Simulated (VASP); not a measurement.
A periodic (110) film of AlP (zinc blende) without vacuum, strained in plane along [001], the other in-plane axis held at its unstrained length, normal axis and ions relaxed with LDA. Gaps from LDA in VASP (PAW), over mesh and path in the film cell's folded zone.

```json
[
 {"strain (%)": "-1", "gap (eV)": "1.301"},
 {"strain (%)": "+1", "gap (eV)": "1.376"}
]
```

**Question.** Take the line through the two rows and predict the gap at +2 %.

**Answer.** The slope is 0.037 eV per cent, which gives 1.338 + (0.037)(+2) = 1.41 eV. The run gave 1.33 eV, -0.08 eV from the line, so the dependence isn't linear over this range. The two rows lie on either side of zero strain, where the band edges that are degenerate in the cubic crystal split. Different valleys or bands can bound the gap under compression and tension, so a line through one row of each sign needn't give the slope on either side.

Runs of the series that failed, ran out of time, didn't relax or are held back are left out.

The compound is AlP in the zinc blende structure.
